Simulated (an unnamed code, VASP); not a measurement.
# Ba2Sr3TiMo3O13 (1 units of BaTiO3 (001), BaO faces on SrMoO3(001)): VASP beside the unnamed code

Aim: how closely do two programs agree when they are given the same cell, functional and k mesh? The structure shown is the end of the VASP relaxation below.

Main program and level: unnamed code; plane waves, with VASP 6.6.1 beside it; single point at PBE.

### Step 1. Starting point

The cell holds 22 atoms: 3 Sr, 13 O, 3 Mo, 2 Ba and 1 Ti. Its edges and angles: a = 4.000 Å, b = 4.000 Å, c = 33.865 Å, α = 90.0°, β = 90.0°, γ = 90.0°. Vacuum lies along c.

### Step 2. VASP: relaxation, PBE

This run makes the geometry at which the two programs are then compared.

Lines of VASP's logs that name or quote its potential files are left out.

Input file INCAR:

```
SYSTEM = Ba2Sr3TiMo3O13
PREC = Normal
ENCUT = 400
EDIFF = 1E-05
NELM = 120
ISMEAR = -1
SIGMA = 0.1
LREAL = Auto
ALGO = Fast
GGA = PE
NBANDS = 97
LORBIT = 11
LWAVE = .FALSE.
LCHARG = .FALSE.
KPAR = 4
IBRION = 2
NSW = 40
ISIF = 2
EDIFFG = -0.03
POTIM = 0.4
MAXMIX = 40
IDIPOL = 3
LDIPOL = .TRUE.
DIPOL = 0.5 0.5 0.499
```

Input file POSCAR:

```
Ba2Sr3TiMo3O13
1.0
    4.0000000000      0.0000000000      0.0000000000
    0.0000000000      4.0000000000      0.0000000000
    0.0000000000      0.0000000000     33.8654052030
Sr O Mo Ba Ti
3 13 3 2 1
Direct
    0.0000000000      0.0000000000      0.2657579304
    0.0000000000      0.0000000000      0.3822828046
    0.0000000000      0.0000000000      0.4988076788
    0.5000000000      0.5000000000      0.2657579304
    0.0000000000      0.5000000000      0.3240203675
    0.5000000000      0.0000000000      0.3240203675
    0.5000000000      0.5000000000      0.3822828046
    0.0000000000      0.5000000000      0.4405452417
    0.5000000000      0.0000000000      0.4405452417
    0.5000000000      0.5000000000      0.4988076788
    0.0000000000      0.5000000000      0.5570701159
    0.5000000000      0.0000000000      0.5570701159
    0.5000000000      0.5000000000      0.6161274338
    0.0000000000      0.5000000000      0.6751847517
    0.5000000000      0.0000000000      0.6751847517
    0.5000000000      0.5000000000      0.7342420696
    0.5000000000      0.5000000000      0.3240203675
    0.5000000000      0.5000000000      0.4405452417
    0.5000000000      0.5000000000      0.5570701159
    0.0000000000      0.0000000000      0.6161274338
    0.0000000000      0.0000000000      0.7342420696
    0.5000000000      0.5000000000      0.6751847517
```

Input file KPOINTS:

```
Automatic mesh
0
Gamma
8 8 1
0 0 0
```

The projector-augmented-wave data sets are Sr_sv, O, Mo, Ba_sv and Ti (PBE family, release 64).

Launch:

```console
mpirun -np 4 vasp_std
```

Numbers of over 12 decimals in the logs are rounded to 6 here.

The log of the run:

```text
[banner, memory and clock lines left out]
running    4 mpi-ranks, on    1 nodes
 distrk:  each k-point on    1 cores,    4 groups
 distr:  one band on    1 cores,    1 groups

 POSCAR found type information on POSCAR SrO MoBaTi
 POSCAR found :  5 types and      22 ions
 LDA part: xc-table for (Slater+PW92), standard interpolation
 POSCAR, INCAR and KPOINTS ok, starting setup
 FFT: planning ... GRIDC
 FFT: planning ... GRID_SOFT
 FFT: planning ... GRID
 WAVECAR not read
 entering main loop
       N       E                     dE             d eps       ncg     rms          rms(c)
DAV:   1     0.124215693482E+04    0.12422E+04   -0.62939E+04  3022   0.113E+03
DAV:   2    -0.387979738870E+02   -0.12810E+04   -0.12359E+04  3688   0.324E+02
DAV:   3    -0.197465191085E+03   -0.15867E+03   -0.15648E+03  3707   0.116E+02
DAV:   4    -0.204585785961E+03   -0.71206E+01   -0.70658E+01  4092   0.248E+01
DAV:   5    -0.205100355805E+03   -0.51457E+00   -0.51373E+00  4980   0.495E+00    0.870E+01
RMM:   6    -0.200535218901E+03    0.45651E+01   -0.17730E+02  2990   0.326E+01    0.627E+01
RMM:   7    -0.136087002124E+04   -0.11603E+04   -0.46231E+02  4609   0.750E+01    0.947E+01
RMM:   8    -0.314007497090E+03    0.10469E+04   -0.14884E+02  3320   0.312E+01    0.579E+01
RMM:   9    -0.219555723546E+03    0.94452E+02   -0.73535E+01  3527   0.200E+01    0.465E+01
RMM:  10    -0.206518301147E+03    0.13037E+02   -0.50545E+01  3409   0.160E+01    0.384E+01
RMM:  11    -0.196050679660E+03    0.10468E+02   -0.32239E+01  3168   0.140E+01    0.267E+01
RMM:  12    -0.179650274001E+03    0.16400E+02   -0.11015E+01  3206   0.854E+00    0.198E+01
RMM:  13    -0.178674193993E+03    0.97608E+00   -0.33963E+00  3786   0.443E+00    0.182E+01
RMM:  14    -0.179468937872E+03   -0.79474E+00   -0.47215E-01  4098   0.141E+00    0.186E+01
[...]
RMM:  37    -0.168488171066E+03   -0.48605E-04   -0.19479E-04  2653   0.202E-02    0.385E-02
RMM:  38    -0.168488217048E+03   -0.45982E-04   -0.33891E-04  3467   0.340E-02    0.419E-02
RMM:  39    -0.168488271964E+03   -0.54916E-04   -0.12544E-04  2408   0.181E-02    0.348E-02
RMM:  40    -0.168488299932E+03   -0.27969E-04   -0.73888E-05  2170   0.142E-02    0.154E-02
RMM:  41    -0.168488326858E+03   -0.26925E-04   -0.68798E-05  2149   0.131E-02    0.162E-02
RMM:  42    -0.168488337648E+03   -0.10790E-04   -0.51540E-05  2121   0.136E-02    0.887E-03
RMM:  43    -0.168488353890E+03   -0.16243E-04   -0.33898E-05  1856   0.927E-03    0.764E-03
RMM:  44    -0.168488358796E+03   -0.49054E-05   -0.20623E-05  1688   0.691E-03
   1 F= -.16848836E+03 E0= -.16839234E+03  d E =-.168488E+03
[... from here on, the cycles between the ionic steps are left out ...]
  23 F= -.16884446E+03 E0= -.16874584E+03  d E =-.105349E-02
  24 F= -.16884470E+03 E0= -.16874572E+03  d E =-.245152E-03
  25 F= -.16884471E+03 E0= -.16874567E+03  d E =-.251382E-03
  26 F= -.16884472E+03 E0= -.16874570E+03  d E =-.264047E-03
  27 F= -.16884480E+03 E0= -.16874603E+03  d E =-.795606E-04
  28 F= -.16884481E+03 E0= -.16874596E+03  d E =-.881368E-04
  29 F= -.16884484E+03 E0= -.16874608E+03  d E =-.120199E-03
  30 F= -.16884489E+03 E0= -.16874647E+03  d E =-.453133E-04
  31 F= -.16884491E+03 E0= -.16874638E+03  d E =-.691858E-04
  32 F= -.16884481E+03 E0= -.16874625E+03  d E =0.999813E-04
  33 F= -.16884500E+03 E0= -.16874642E+03  d E =-.918200E-04
  34 F= -.16884500E+03 E0= -.16874639E+03  d E =-.910721E-04
  35 F= -.16884498E+03 E0= -.16874620E+03  d E =0.223254E-04
 trial-energy change:    0.000022  1 .order   -0.000045   -0.000119    0.000029
 step:   0.5770(harm=  0.5770)  dis= 0.00117  next Energy=  -168.845049 (dE=-0.478E-04)
 bond charge predicted
       N       E                     dE             d eps       ncg     rms          rms(c)
DAV:   1    -0.168844974586E+03    0.54608E-05   -0.97477E-04  3204   0.961E-02    0.453E-02
RMM:   2    -0.168844994037E+03   -0.19451E-04   -0.18856E-05  1758   0.139E-02    0.409E-02
RMM:   3    -0.168844997139E+03   -0.31013E-05   -0.19498E-06  1521   0.450E-03
  36 F= -.16884500E+03 E0= -.16874626E+03  d E =0.455182E-05
 curvature:  -0.75 expect dE=-0.633E-04 dE for cont linesearch -0.272E-07
 trial: gam= 0.37037 g(F)=  0.850E-04 g(S)=  0.000E+00 ort = 0.395E-05 (trialstep = 0.689E+00)
 search vector abs. value=  0.147E-03
 reached required accuracy - stopping structural energy minimisation
```

Hardware: 4 MPI ranks of AMD EPYC 7R43 (Zen 3), shared host.

OUTCAR, selected parts (step 2):

```text
ion  position               nearest neighbor table
   1  0.000  0.000  0.266-   5 2.81   6 2.81   5 2.81   6 2.81   4 2.83   4 2.83   4 2.83   4 2.83
                            17 3.45  17 3.45  17 3.45  17 3.45   2 3.95
   2  0.000  0.000  0.382-   8 2.81   9 2.81   8 2.81   9 2.81   5 2.81   5 2.81   6 2.81   6 2.81
                             7 2.83   7 2.83   7 2.83   7 2.83  18 3.45  18 3.45  18 3.45  18 3.45
   3  0.000  0.000  0.499-   8 2.81   9 2.81  11 2.81  12 2.81   8 2.81  11 2.81   9 2.81  12 2.81
                            10 2.83  10 2.83  10 2.83  10 2.83  19 3.45  18 3.45  18 3.45  18 3.45
   4  0.500  0.500  0.266-  17 1.97   1 2.83   1 2.83   1 2.83   1 2.83
   5  0.000  0.500  0.324-  17 2.00  17 2.00   1 2.81   1 2.81   2 2.81   2 2.81
   6  0.500  0.000  0.324-  17 2.00  17 2.00   1 2.81   1 2.81   2 2.81   2 2.81
   7  0.500  0.500  0.382-  18 1.97  17 1.97   2 2.83   2 2.83   2 2.83   2 2.83
   8  0.000  0.500  0.441-  18 2.00  18 2.00   2 2.81   2 2.81   3 2.81   3 2.81
   9  0.500  0.000  0.441-  18 2.00  18 2.00   2 2.81   3 2.81   2 2.81   3 2.81
  10  0.500  0.500  0.499-  18 1.97  19 1.97   3 2.83   3 2.83   3 2.83   3 2.83
  11  0.000  0.500  0.557-  19 2.00  19 2.00   3 2.81   3 2.81  20 2.83  20 2.83
  12  0.500  0.000  0.557-  19 2.00  19 2.00   3 2.81   3 2.81  20 2.83  20 2.83
  13  0.500  0.500  0.616-  22 2.00  19 2.00  20 2.83  20 2.83  20 2.83  20 2.83
  14  0.000  0.500  0.675-  22 2.00  22 2.00  20 2.83  20 2.83  21 2.83  21 2.83
  15  0.500  0.000  0.675-  22 2.00  22 2.00  20 2.83  21 2.83  20 2.83  21 2.83
  16  0.500  0.500  0.734-  22 2.00  21 2.83  21 2.83  21 2.83  21 2.83
  17  0.500  0.500  0.324-   4 1.97   7 1.97   6 2.00   5 2.00   6 2.00   5 2.00   1 3.45   1 3.45
                             1 3.45   1 3.45   2 3.45   2 3.45   2 3.45   2 3.45
  18  0.500  0.500  0.441-   7 1.97  10 1.97   9 2.00   8 2.00   9 2.00   8 2.00   2 3.45   3 3.45
                             2 3.45   2 3.45   3 3.45   3 3.45   2 3.45   3 3.45
  19  0.500  0.500  0.557-  10 1.97  11 2.00  12 2.00  12 2.00  11 2.00  13 2.00   3 3.45   3 3.45
                             3 3.45   3 3.45  20 3.46  20 3.46  20 3.46  20 3.46
  20  0.000  0.000  0.616-  13 2.83  13 2.83  13 2.83  13 2.83  14 2.83  15 2.83  15 2.83  14 2.83
                            12 2.83  11 2.83  12 2.83  11 2.83  22 3.46  22 3.46  22 3.46  22 3.46
  21  0.000  0.000  0.734-  16 2.83  16 2.83  16 2.83  16 2.83  15 2.83  15 2.83  14 2.83  14 2.83
                            22 3.46  22 3.46  22 3.46  22 3.46  20 4.00
  22  0.500  0.500  0.675-  14 2.00  15 2.00  15 2.00  14 2.00  13 2.00  16 2.00  20 3.46  20 3.46
                            21 3.46  21 3.46  20 3.46  21 3.46  20 3.46  21 3.46

  LATTYP: Found a simple tetragonal cell.
 ALAT       =     4.0000000000
 C/A-ratio  =     8.4663513008

 Subroutine GETGRP returns: Found  8 space group operations
 (whereof  8 operations were pure point group operations)

The static configuration has the point symmetry C_4v.

 Found     15 irreducible k-points:

   k-points           NKPTS =     15   k-points in BZ     NKDIM =     15   number of bands    NBANDS=     97

   dimension x,y,z NGX =    20 NGY =   20 NGZ =  168
   dimension x,y,z NGXF=    40 NGYF=   40 NGZF=  336

   ENCUT  =  400.0 eV  29.40 Ry    5.42 a.u.   6.52  6.52 55.23*2*pi/ulx,y,z

   NELECT =     150.0000    total number of electrons

 k-points in reciprocal lattice and weights: Automatic mesh
   0.00000000  0.00000000  0.00000000       0.016
   0.12500000  0.00000000  0.00000000       0.062
   0.25000000  0.00000000  0.00000000       0.062
   0.37500000  0.00000000  0.00000000       0.062
   0.50000000  0.00000000  0.00000000       0.031
   0.12500000  0.12500000  0.00000000       0.062
   0.25000000  0.12500000  0.00000000       0.125
   0.37500000  0.12500000  0.00000000       0.125
   0.50000000  0.12500000  0.00000000       0.062
[...]
0.50000000  0.37500000  0.00000000       0.062
   0.50000000  0.50000000  0.00000000       0.016

 dipolmoment           0.000000      0.000000     -0.033094 electrons x Angstroem

 average (electrostatic) potential at core
       1 -39.8846       2 -39.7162       3 -39.5505       4 -73.2547       5 -74.7022
       6 -74.7022       7 -74.5720       8 -74.5636       9 -74.5636      10 -74.4327
      11 -74.4325      12 -74.4325      13 -73.4998      14 -73.5562      15 -73.5562
      16 -73.0512      17 -43.0425      18 -43.1427      19 -43.0366      20 -37.0012
      21 -37.7708      22 -29.0783

 E-fermi :   2.2645

 k-point     1 :       0.0000    0.0000    0.0000
  band No.  band energies     occupation
    ...
     76       1.0167      1.99999
     77       1.0167      1.99999
     78       1.8403      1.97166
     79       1.8403      1.97166
     80       2.0296      1.82572
     81       2.4229      0.34046
     82       2.5483      0.11067
     83       2.5483      0.11067
     84       2.7272      0.01939
     85       3.0905      0.00052
    ...

 k-point     2 :       0.1250    0.0000    0.0000
  band No.  band energies     occupation
    ...
     76       1.0738      1.99999
     77       1.2673      1.99991
     78       1.8534      1.96774
     79       1.9465      1.92019
     80       2.3225      0.71808
     81       2.5566      0.10229
     82       2.5582      0.10076
     83       2.5947      0.07099
     84       2.8873      0.00394
     85       3.0996      0.00047
    ...

 k-point     3 :       0.2500    0.0000    0.0000
  band No.  band energies     occupation
    ...
     74       1.7399      1.98952
     75       1.7835      1.98385
     76       1.9192      1.93869
     77       1.9486      1.91857
     78       1.9699      1.90015
     79       2.3751      0.49747
     80       2.5823      0.08003
     81       2.8531      0.00554
     82       2.9321      0.00252
     83       2.9501      0.00211
    ...

  Total       -5.9238795     -5.9238795     -7.2612627      0.0000000      0.0000000      0.0000000
  in kB      -17.5162259    -17.5162259    -21.4707134      0.0000000      0.0000000      0.0000000
  external PRESSURE =     -18.8343884 kB  Pullay stress =       0.0000000 kB

  energy-cutoff  :      400.00
  volume of cell :      541.85
      direct lattice vectors                 reciprocal lattice vectors
     4.000000000  0.000000000  0.000000000     0.250000000  0.000000000  0.000000000
     0.000000000  4.000000000  0.000000000     0.000000000  0.250000000  0.000000000
     0.000000000  0.000000000 33.865405203     0.000000000  0.000000000  0.029528659

 POSITION                                       TOTAL-FORCE (eV/Angst)
 -----------------------------------------------------------------------------------
      0.00000      0.00000      9.04897         0.000000     -0.000000     -0.000670
      0.00000      0.00000     12.91930         0.000000      0.000000     -0.006191
      0.00000      0.00000     16.91926        -0.000000     -0.000000      0.006301
      2.00000      2.00000      8.79449         0.000000     -0.000000     -0.002567
      0.00000      2.00000     10.83863         0.000000      0.000000     -0.008688
      2.00000      0.00000     10.83863         0.000000      0.000000     -0.008688
      2.00000      2.00000     12.86071        -0.000000     -0.000000     -0.016306
      4.00000      2.00000     14.85059         0.000000     -0.000000     -0.000000
      2.00000      0.00000     14.85059         0.000000     -0.000000     -0.000000
      2.00000      2.00000     16.85446        -0.000000     -0.000000      0.006853
      0.00000      2.00000     18.84315         0.000000     -0.000000      0.000827
      2.00000      0.00000     18.84315         0.000000      0.000000      0.000827
      2.00000      2.00000     20.93536         0.000000     -0.000000     -0.002369
      0.00000      2.00000     23.01328         0.000000     -0.000000      0.008586
      2.00000      0.00000     23.01328         0.000000     -0.000000      0.008586
      2.00000      2.00000     24.99768         0.000000     -0.000000     -0.007356
      2.00000      2.00000     10.82855         0.000000     -0.000000      0.017481
      2.00000      2.00000     14.85919         0.000000      0.000000     -0.009653
      2.00000      2.00000     18.88884         0.000000     -0.000000     -0.023248
      0.00000      0.00000     21.00015         0.000000     -0.000000      0.011097
      0.00000      0.00000     24.95019        -0.000000     -0.000000      0.006880
      2.00000      2.00000     23.05954         0.000000     -0.000000      0.018297
 -----------------------------------------------------------------------------------
    total drift:                               -0.000000     -0.000000      0.014171

  FREE ENERGIE OF THE ION-ELECTRON SYSTEM (eV)
  ---------------------------------------------------
  free  energy   TOTEN  =      -168.8449971386 eV

  energy  without entropy=     -168.6475223844  energy(sigma->0) =     -168.74625976

 reached required accuracy - stopping structural energy minimisation

 vacuum level on the upper side and lower side of the slab         3.407         3.854

 total charge
# of ion       s       p       d       tot
------------------------------------------
    1        1.997   5.766   0.191   7.954
    2        1.993   5.774   0.183   7.951
    3        1.994   5.775   0.182   7.950
    4        1.584   3.389   0.000   4.972
    5        1.585   3.489   0.000   5.075
    6        1.585   3.489   0.000   5.075
    7        1.587   3.471   0.000   5.058
    8        1.585   3.485   0.000   5.070
    9        1.585   3.485   0.000   5.070
   10        1.585   3.476   0.000   5.062
   11        1.587   3.480   0.000   5.067
   12        1.587   3.480   0.000   5.067
   13        1.586   3.456   0.000   5.043
   14        1.590   3.475   0.000   5.066
   15        1.590   3.475   0.000   5.066
   16        1.590   3.414   0.000   5.004
   17        0.459   0.738   4.291   5.488
   18        0.462   0.755   4.305   5.521
   19        0.451   0.727   4.261   5.439
   20        2.004   5.643   0.314   7.962
   21        2.006   5.615   0.320   7.942
   22        0.526   0.971   2.588   4.085
--------------------------------------------------
tot         32.520  76.829  16.636 125.985

[... 3 further parts left out ...]
```

This run has no spin polarisation, although Mo and Ti can carry a moment. Harder data sets than Ba_sv exist (the GW ones), and pressures, volumes and forces can shift noticeably with them. The data sets Mo and Ti keep the semicore shell frozen, which is cheaper and a little less accurate.

[end of part 1 of 2]

[Lines on the potential files, build, host, timing and source positions are cut from VASP's logs without a mark.]

[Logs are printed without paths, hosts, clocks, repeated set-up lines and the standing remarks that a program may print on its own settings, such as how far it seeks lower states.]

[Hosts, paths, dates, database ids (printed as entryN), source tags and the programs' standing remarks are cut or masked in the printed files.]
